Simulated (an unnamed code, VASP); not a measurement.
**Y2C in two plane-wave programs**

Aim: how closely do two programs agree when they are given the same cell, functional and k mesh? The structure shown is the start of the unnamed-code relaxation below; VASP solves that cell, so the two are compared at the walk's first step.

Program: the unnamed code. Level of theory: plane waves, with VASP 6.6.1 beside it; PBE. Results are calculated unless marked as measured.

## 1. The starting structure

The cell holds 3 atoms: 1 C and 2 Y. Cell: a = 3.600 Å, b = 3.600 Å, c = 28.600 Å, α = 90.0°, β = 90.0°, γ = 120.0°. Vacuum lies along c. The height across the vacuum is the one that the program set for its solve, not the one typed.

## 2. The unnamed code: relaxation, PBE

The unnamed code runs on its default PAW (the set named soft_2) files.

The two programs are compared at the cell with which this relaxation starts, whose forces are those of its first step.

Contents of input.yaml:

```yaml
crystal:
  lattice:
    - [3.6, 0.0, 0.0]
    - [-1.8, 3.11769, 0.0]
    - [0.0, 0.0, 20.0]
  atoms:
    - { symbol: C, position: [0.0, 0.0, 0.5] }
    - { symbol: "Y", position: [0.333333, 0.666667, 0.56] }
    - { symbol: "Y", position: [0.666667, 0.333333, 0.44] }
  periodic: [true, true, false]
kpoints:
  mp_grid: { grid: [6, 6, 1] }
hamiltonian:
  xc: pbe
scf:
  occupations: { method: gaussian, width: 0.1 }
output:
  forces: true
  stress: true
  eigenvalues: true
relax:
  adjacent_minimum: "off"
  f_tol: 0.05
  max_steps: 80
  cell: { stress_2d_tol: 0.02 }
```

Run with:

```
> dft run input.yaml --threads 8 --pin off --max-ram 14336MiB --backend cpu --events-out ev --progress --plain --runs-dir out
```

Numbers of over 12 decimals in the logs are rounded to 6 here.

Log:

```text
Warning: crystal.periodic: the lattice vector that does not repeat stood 0.000° off the slab's normal, 20.000 Å along it as the deck builds it. The run solves the slab on a vector along the normal, 28.600 Å long, with every atom where it was (on the deck's vector they left 17.60 Å outside them, and the widest stretch free of ions among them is 1.20 Å). A fractional position that the run reports is one of the run's ce [...]
Warning: the atoms were moved onto the symmetric positions of the space group found under crystal.symmetry.tolerance 1.0e-5 (fractional; no operation is sought that the atoms, as they stand in a round, miss by more than twice it, and no atom is moved by as much as it), and the run uses the moved positions. Before a round's move an operation carried an atom to 3.60e-6 Å from where it should land, the largest such dist [...]
[...]
Crystal: 3 atoms, lattice volume = 315.221 Å³
Basis set: ecut = 420 eV, 6101 PW (Γ), exchange–correlation on 50×50×384 points (8 copies of the dense FFT grid, shifted against one another)
iter 1 solved again at ethr=3.52e-5 eV; its pass at ethr=3.10e-3 eV (dr2=9.15e-3 eV) is discarded
SCF iter   1: F=—  HF=-7948.097991 eV  |F-HF|=—  |Δ(HF+E_count)|=         —  Δρ=7.64e-4  dr2=9.07e-3  ethr=3.52e-5  ⟨swp⟩=2.0  Hψ=935  notcnv=0
preconditioner: auto → LDOS  [metal: Δε(μ)=0.117 eV  Ē_g=4.598 eV  σ=0.100 eV  W_gap=0.47  n_scr=16 (ndim 8)  ℏωp=6.6 eV  f_vac=0.699  D(μ)=5.61/eV (n_scr^D=16)  β→1.0]
SCF iter   2: F=—  HF=-7948.096720 eV  |F-HF|=—  |Δ(HF+E_count)|=   1.27e-3  Δρ=4.54e-4  dr2=6.02e-4  ethr=3.49e-5  ⟨swp⟩=2.3  Hψ=159  notcnv=0
SCF iter   3: F=—  HF=-7948.096720 eV  |F-HF|=—  |Δ(HF+E_count)|=   2.80e-7  Δρ=1.79e-4  dr2=2.05e-4  ethr=2.31e-6  ⟨swp⟩=3.1  Hψ=215  notcnv=0
SCF iter   4: F=—  HF=-7948.096832 eV  |F-HF|=—  |Δ(HF+E_count)|=   1.12e-4  Δρ=4.04e-5  dr2=2.59e-5  ethr=7.88e-7  ⟨swp⟩=2.7  Hψ=176  notcnv=0
SCF iter   5: F=—  HF=-7948.096832 eV  |F-HF|=—  |Δ(HF+E_count)|=   8.62e-7  Δρ=1.53e-5  dr2=1.20e-6  ethr=9.95e-8  ⟨swp⟩=2.9  Hψ=205  notcnv=0
SCF iter   6: F=-7948.096833 eV  HF=-7948.096833 eV  |F-HF|=1.05e-7  |Δ(HF+E_count)|=   4.43e-7  Δρ=5.87e-6  dr2=1.41e-7  ethr=1.15e-9  ⟨swp⟩=11.7  Hψ=786  notcnv=0
SCF 4 converged in 6 iterations: F = -7948.096833 eV  dr2 = 1.41e-7
relax step   4: F+E_penalty+E_count = -7948.09683299 eV  Δ(F+E_penalty+E_count) = -2.821e-3 eV  max|allowed force component| = 1.808e-2 eV/Å  Δτ_max = 0.0021 Å  P = -0.102 N/m  Ω = 315.221 Å³  energy of the carried Pulay correction = +5.492e-4 eV  fix = [c, alpha, beta]  reactions: c -0.000 N/m  (6 SCF iters, dr2 threshold 3.00e-7 eV, accepted)
[...]
relax step   5: F+E_penalty+E_count = -7948.09706217 eV  Δ(F+E_penalty+E_count) = -2.292e-4 eV  max|allowed force component| = 3.302e-3 eV/Å  Δτ_max = 0.0028 Å  P = -0.000 N/m  Ω = 314.405 Å³  energy of the carried Pulay correction = +6.276e-4 eV  fix = [c, alpha, beta]  reactions: c -0.000 N/m  (6 SCF iters, dr2 threshold 1.68e-8 eV, accepted)
[...]
relax step   6: F+E_penalty+E_count = -7948.09651607 eV  Δ(F+E_penalty+E_count) = +5.461e-4 eV  max|allowed force component| = 3.303e-3 eV/Å  Δτ_max = 0.0000 Å  P = -0.010 N/m  Ω = 314.405 Å³  fix = [c, alpha, beta]  reactions: c -0.000 N/m  stress off target by 1.05e-2 N/m on what of the cell is left free  SCF on the basis re-selected at this cell (its energy is not comparable with the rows above)  (7 SCF iters)
basis re-selected at this cell: Δ(F+E_penalty+E_count) = +5.461e-4 eV, ΔP = -0.010 N/m vs the last step (what re-selecting the basis moved, of the pressure what is left beyond the Pulay correction that the steps carried, after the strain that the cell walked since its last selection, with what the two solves' SCF thresholds leave and, on support functions, any second-order correction that the steps lacked; it is no measure of the basis error at this ecutwfc). The dense FFT grid was sized anew with the basis: this SCF ran on 24×24×192 points, the steps before it on 25×25×192, so part of this shift can come from that change (see relax.cell in the input reference). [rest of the remark cut]
SCF converged after 7 iterations
Free energy (F): -7948.096516 eV
Harris-Foulkes:  -7948.096516 eV  (|F-HF|=3.64e-12)
Internal energy: -7948.067729 eV  (E = F + TS)
E sigma→0 (E₀):  -7948.082122 eV
Entropy (-TS):   -0.028787 eV (-9.596 meV/atom)
Fermi energy:    -3.846662 eV
--- Per-component energies (eV) ---
  E_band       = -568.073616
  E_kinetic    = 698.774126
  E_local      = -32410.969467  (includes V_loc(G=0)·N_el)
  E_nonlocal   = 126.948249
  E_hartree    = 15793.758601
  E_xc         = -394.909654
  E_vxc        = -457.983577  (∫ρ·V_xc dr)
  E_paw        = -5749.328553  (= ΣΔE_a)
  E_vpaw       = -112.360036  (= ΣTr[D̂ρ^β])
  E_aug_tail   = 0.000011  (compensation charges beyond the density's cutoff)
  E_ewald      = 13987.658957
  E_smearing   = -0.028787  (= −TS)
  E_closure    = 0.000000  (closes the sum)
  Σ components = -7948.096516   (vs F -7948.096516, Δ=0.00e0)
--- Forces (eV/Å), atoms counted from 1 ---
  atom   1  C      0.00000000     0.00000000     0.00000000
  atom   2  Y      0.00000000     0.00000000     0.00330258
  atom   3  Y     -0.00000000    -0.00000000    -0.00330258
  max |Σ_I F_I| component: 4.34e-19 eV/Å
--- 2D stress c σ (N/m, compression-positive) ---
       -0.010486       0.000000      -0.000000
        0.000000      -0.010486       0.000000
       -0.000000       0.000000      -0.000000
  P = ½ c Tr σ = -0.0105 N/m
--- Band table (eV; the first three rows and the last of 7) ---
  k-point 0: bands = ["-46.1111", "-46.0402", "-26.5105", "-25.9759", "-25.9035", "-25.9035", "-25.8403", "-25.8403", "-13.2440", "-7.7897", "-5.4115", "-5.4115", "-4.9282", "-4.1298", "-2.4694", "-1.8177", "-1.8177"]
  k-point 1: bands = ["-46.0941", "-46.0316", "-26.4766", "-26.0852", "-25.9617", "-25.9490", "-25.9354", "-25.8552", "-13.0515", "-7.2495", "-6.2047", "-5.3173", "-4.2833", "-3.9904", "-2.8646", "-2.1564", "-1.3699"]
  k-point 2: bands = ["-46.0576", "-46.0167", "-26.4596", "-26.3399", "-26.1203", "-26.0292", "-25.9728", "-25.8941", "-12.7610", "-6.9971", "-5.9087", "-5.2597", "-4.1643", "-3.7375", "-3.4135", "-1.4833", "-1.3259"]
  k-point 6: bands = ["-46.0178", "-46.0178", "-26.3838", "-26.3414", "-26.3414", "-26.1498", "-26.0095", "-26.0095", "-12.5780", "-6.2174", "-6.2174", "-5.5000", "-3.2140", "-3.2140", "-3.1622", "-2.0701", "-0.5629"]
--- Relaxed structure (5 steps of the walk, 5 accepted, 1 SCFs on fresh bases) ---
  F+E_penalty+E_count = -7948.09651607 eV   max|allowed force component| = 3.303e-3 eV/Å   (the final SCF, on the basis selected at the relaxed cell)
  cell:  # Å, volume = 314.4051 Å³
    - [3.562841, 0.0, 0]
    - [-1.781421, 3.085511, 0]
    - [0, 0, 28.6]
  atoms:
    - { symbol: C, position: [0, 0, 0.349650] }
    - { symbol: Y, position: [0.333333, 0.666667, 0.396483] }
    - { symbol: Y, position: [0.666667, 0.333333, 0.302818] }
```

Elapsed: 3.7 s, on 8 threads of Arm Neoverse V2, shared host; peak memory 0.59 GiB.

## 3. VASP: single point, PBE, start cell

The same cell, functional, mesh and smearing now go to VASP, with its own data sets.

Lines of VASP's logs that name or quote its potential files are left out.

Contents of INCAR:

```
SYSTEM = Y2C
PREC = Accurate
ENCUT = 520
EDIFF = 1E-06
NELM = 120
ISMEAR = 0
SIGMA = 0.1
LREAL = .FALSE.
ALGO = Normal
GGA = PE
NBANDS = 19
LASPH = .TRUE.
LORBIT = 11
LWAVE = .FALSE.
LCHARG = .FALSE.
ISIF = 2
LDIPOL = .TRUE.
IDIPOL = 3
DIPOL = 0.5 0.5 0.35
LVHAR = .TRUE.
GGA_COMPAT = .FALSE.
NELMDL = -8
KPAR = 2
```

Contents of POSCAR:

```
Y2C
1.0
    3.5999990000      0.0000000000      0.0000000000
   -1.8000000000      3.1176910000      0.0000000000
    0.0000000000      0.0000000000     28.6000000000
C Y
1 2
Direct
    0.0000000000      0.0000000000      0.3496503497
    0.3333333190      0.6666664528      0.3916083916
    0.6666667984      0.3333332264      0.3076923077
```

Contents of KPOINTS:

```
Automatic mesh
0
Gamma
6 6 1
0 0 0
```

Potentials, in the order of the species: C and Y_sv (PBE family, release 64).

Run with:

```
> mpirun -np 2 vasp_std
```

Log:

```text
[banner, memory and clock lines left out]
running    2 mpi-ranks, on    1 nodes
 distrk:  each k-point on    1 cores,    2 groups
 distr:  one band on    1 cores,    1 groups

 POSCAR found type information on POSCAR C Y
 POSCAR found :  2 types and       3 ions
 LDA part: xc-table for (Slater+PW92), standard interpolation
 POSCAR, INCAR and KPOINTS ok, starting setup
 FFT: planning ... GRIDC
 FFT: planning ... GRID_SOFT
 FFT: planning ... GRID
 WAVECAR not read
 entering main loop
       N       E                     dE             d eps       ncg     rms          rms(c)
DAV:   1     0.125450875990E+03    0.12545E+03   -0.12271E+04   354   0.104E+03
DAV:   2    -0.127404002885E+02   -0.13819E+03   -0.13502E+03   365   0.234E+02
DAV:   3    -0.294930958160E+02   -0.16753E+02   -0.16664E+02   428   0.573E+01
DAV:   4    -0.305157255779E+02   -0.10226E+01   -0.10193E+01   403   0.149E+01
DAV:   5    -0.305396863634E+02   -0.23961E-01   -0.23959E-01   420   0.204E+00
DAV:   6    -0.305399799226E+02   -0.29356E-03   -0.29355E-03   401   0.250E-01
DAV:   7    -0.305399907790E+02   -0.10856E-04   -0.10856E-04   404   0.434E-02
DAV:   8    -0.305399910207E+02   -0.24171E-06   -0.24183E-06   385   0.606E-03    0.486E+01
DAV:   9    -0.220815790334E+02    0.84584E+01   -0.52997E+01   325   0.296E+01    0.334E+01
DAV:  10    -0.217600177029E+02    0.32156E+00   -0.45082E+00   326   0.924E+00    0.820E+00
DAV:  11    -0.217172553105E+02    0.42762E-01   -0.59000E-01   460   0.303E+00    0.242E+00
DAV:  12    -0.217174244040E+02   -0.16909E-03   -0.15354E-01   331   0.243E+00    0.554E-01
DAV:  13    -0.217140551959E+02    0.33692E-02   -0.43505E-02   310   0.118E+00    0.541E-01
DAV:  14    -0.217143881824E+02   -0.33299E-03   -0.38107E-03   357   0.376E-01    0.909E-02
[...]
DAV:  20    -0.217155904082E+02   -0.12821E-04   -0.15031E-05   278   0.139E-02    0.286E-03
DAV:  21    -0.217156096892E+02   -0.19281E-04   -0.21069E-06   248   0.474E-03    0.184E-03
DAV:  22    -0.217156271945E+02   -0.17505E-04   -0.41999E-06   251   0.385E-03    0.166E-03
DAV:  23    -0.217156326121E+02   -0.54175E-05   -0.48634E-07   246   0.158E-03    0.154E-03
DAV:  24    -0.217156397410E+02   -0.71290E-05   -0.38063E-07   224   0.147E-03    0.605E-04
DAV:  25    -0.217156415108E+02   -0.17698E-05   -0.51487E-08   187   0.111E-03    0.550E-04
DAV:  26    -0.217156433436E+02   -0.18327E-05   -0.10571E-07   194   0.833E-04    0.204E-04
DAV:  27    -0.217156435673E+02   -0.22375E-06   -0.16103E-08   178   0.358E-04
   1 F= -.21715644E+02 E0= -.21708891E+02  d E =-.135059E-01
```

Parts of OUTCAR (step 3):

```text
ion  position               nearest neighbor table
   1  0.000  0.000  0.350-   3 2.40   2 2.40   2 2.40   3 2.40   3 2.40   2 2.40
   2  0.333  0.667  0.392-   1 2.40   1 2.40   1 2.40   3 3.17   3 3.17   3 3.17
   3  0.667  0.333  0.308-   1 2.40   1 2.40   1 2.40   2 3.17   2 3.17   2 3.17

  LATTYP: Found a hexagonal cell.
 ALAT       =     3.5999990000
 C/A-ratio  =     7.9444466512

 Subroutine GETGRP returns: Found 12 space group operations
 (whereof  6 operations were pure point group operations)

The static configuration has the point symmetry C_3v.
 The point group associated with its full space group is D_3d.

 Found      7 irreducible k-points:

   k-points           NKPTS =      7   k-points in BZ     NKDIM =      7   number of bands    NBANDS=     19

   dimension x,y,z NGX =    28 NGY =   28 NGZ =  216
   dimension x,y,z NGXF=    56 NGYF=   56 NGZF=  432

   ENCUT  =  520.0 eV  38.22 Ry    6.18 a.u.   6.69  6.69 53.18*2*pi/ulx,y,z

   NELECT =      26.0000    total number of electrons

 k-points in reciprocal lattice and weights: Automatic mesh
   0.00000000  0.00000000  0.00000000       0.028
   0.16666667 -0.00000000  0.00000000       0.167
   0.33333333 -0.00000000  0.00000000       0.167
   0.50000000  0.00000000  0.00000000       0.083
   0.16666667  0.16666667  0.00000000       0.167
   0.33333333  0.16666667  0.00000000       0.333
   0.33333333  0.33333333  0.00000000       0.056

 dipolmoment           0.000000      0.000000      0.000000 electrons x Angstroem

 average (electrostatic) potential at core
       1 -55.5989       2 -42.0533       3 -42.0533

 E-fermi :  -1.9679

 k-point     1 :       0.0000    0.0000    0.0000
  band No.  band energies     occupation
    ...
     10      -6.0470      2.00000
     11      -4.1676      2.00000
     12      -4.1676      2.00000
     13      -3.0060      2.00000
     14      -2.4071      2.00000
     15      -0.2289      0.00000
     16      -0.2289      0.00000
     17       0.1040      0.00000
     18       1.1956      0.00000
     19       1.2547      0.00000

 k-point     2 :       0.1667   -0.0000    0.0000
  band No.  band energies     occupation
    ...
     10      -5.5366      2.00000
     11      -4.7180      2.00000
     12      -4.0064      2.00000
     13      -2.3801      2.00000
     14      -2.2088      1.99934
     15      -1.0812      0.00000
     16       0.1298      0.00000
     17       0.1800      0.00000
     18       0.6197      0.00000
     19       1.5848      0.00000

 k-point     3 :       0.3333   -0.0000    0.0000
  band No.  band energies     occupation
    ...
      9     -11.0342      2.00000
     10      -5.3287      2.00000
     11      -4.0277      2.00000
     12      -3.7882      2.00000
     13      -2.1883      1.99818
     14      -1.9139      0.44556
     15      -1.5183      0.00000
     16       0.1639      0.00000
     17       0.6495      0.00000
     18       1.0510      0.00000
    ...

  Total        1.7326587      1.7326592      3.7854572     -0.0000003     -0.0000000     -0.0000000
  in kB        8.6481285      8.6481308     18.8941534     -0.0000014     -0.0000000     -0.0000000
  external PRESSURE =      12.0634709 kB  Pullay stress =       0.0000000 kB

  energy-cutoff  :      520.00
  volume of cell :      321.00
      direct lattice vectors                 reciprocal lattice vectors
     3.599999000  0.000000000  0.000000000     0.277777855  0.160375143  0.000000000
    -1.800000000  3.117691000  0.000000000     0.000000000  0.320750196  0.000000000
     0.000000000  0.000000000 28.600000000     0.000000000  0.000000000  0.034965035

 POSITION                                       TOTAL-FORCE (eV/Angst)
 -----------------------------------------------------------------------------------
      0.00000      0.00000     10.00000         0.000000     -0.000000      0.000000
      0.00000      2.07846     11.20000         0.000000      0.000000      1.579954
      1.80000      1.03923      8.80000        -0.000000     -0.000000     -1.579954
 -----------------------------------------------------------------------------------
    total drift:                               -0.000655      0.000655     -0.000001

  FREE ENERGIE OF THE ION-ELECTRON SYSTEM (eV)
  ---------------------------------------------------
  free  energy   TOTEN  =       -21.7156435673 eV

  energy  without entropy=      -21.7021376674  energy(sigma->0) =      -21.70889062

 vacuum level on the upper side and lower side of the slab         1.647         1.647

 total charge
# of ion       s       p       d       f       tot
--------------------------------------------------
    1        0.889   1.459   0.000   0.000   2.348
    2        2.243   6.380   1.212   0.050   9.884
    3        2.243   6.380   1.212   0.050   9.884
--------------------------------------------------
tot          5.374  14.219   2.424   0.099  22.117

[... 3 further parts left out ...]
```

The run ends at a pressure of 1.21 GPa, with forces up to 1.6 eV/Å.

## 4. Differences

Known differences besides the potentials themselves: the unnamed code cuts the interaction across the vacuum, VASP repeats the sheet with a dipole correction (LDIPOL); the unnamed code takes its cutoff from its data sets, VASP runs at 520 eV. Total energies have different zeros and are not compared.

Forces (eV/Å; atoms numbered as in POSCAR):

| atom | unnamed code x, y, z | VASP x, y, z |
| --- | --- | --- |
| C1 | 0.000, 0.000, 0.000 | 0.000, 0.000, 0.000 |
| Y2 | 0.000, 0.000, 1.592 | 0.000, 0.000, 1.580 |
| Y3 | 0.000, 0.000, -1.592 | 0.000, 0.000, -1.580 |

The forces differ by 5.9 meV/Å r.m.s., which is 0.8 % of the r.m.s. force of 0.745 eV/Å (both taken over all components). Where the cell holds vacuum, a pressure given here is an average over it and none of the material.

## 5. Summary of results

```
r.m.s. force difference (single point, PBE, start cell) : 0.79 % of the r.m.s. force
```

**Reading.** The r.m.s. force difference is 0.79 % of the r.m.s. force (single point, PBE, start cell), within the 3 % picked in this series as the mark of a large difference. Such differences can come from data sets, numerical settings and the points named under the comparisons, not from the functional's error against experiment.

[Lines on the potential files, build, host, timing and source positions are cut from VASP's logs without a mark.]

[Logs are printed without paths, hosts, clocks, repeated set-up lines and the standing remarks that a program may print on its own settings, such as how far it seeks lower states.]

[Hosts, paths, dates, database ids (printed as entryN), source tags and the programs' standing remarks are cut or masked in the printed files.]

[VASP runs that did not converge can be left out without a line of their own.]
